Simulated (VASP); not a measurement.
A cell of PtS$_{2}$ (1T layered) near equilibrium:

```yaml
crystal:
  lattice:
    - [1.78670, -3.09466, 0.00000]
    - [1.78670, 3.09466, 0.00000]
    - [0.00000, 0.00000, 6.13965]
  atoms:
    - { symbol: Pt, position: [0.00000, 0.00000, 0.00000] }
    - { symbol: S, position: [0.33333, 0.66667, 0.19959] }
    - { symbol: S, position: [0.66667, 0.33333, 0.80041] }
```

Level of theory: PBE GGA, VASP's PBE PAW potentials (set 64) (plane waves; VASP 6.6.1).

Without a dispersion term in the relaxation, distances and binding between the weakly bound layers, chains or molecules are unreliable, and so is what depends on them.

```csv
run,ΔE (meV/atom),σxx,σyy,σzz,"largest shear component, with its sign (GPa)",largest force (eV/Å)
as it is,0.0,0.05,0.05,0.11,0.00,0.004
after one change,16.8,-2.53,-2.53,-3.40,0.00,0.979
```
Stress is in GPa, positive when the cell is compressed.

Question: Name the change that produced these shifts.
(A) isotropic strain of -3.0 %
(B) atom 2 (S) moved by 0.100 Å along z
(C) shear strain γ_yz = -0.5 %
(D) shear strain γ_yz = -1.0 %

Answer: B, atom 2 (S) moved by 0.100 Å along z

The compound is PtS2 in the 1T layered structure.
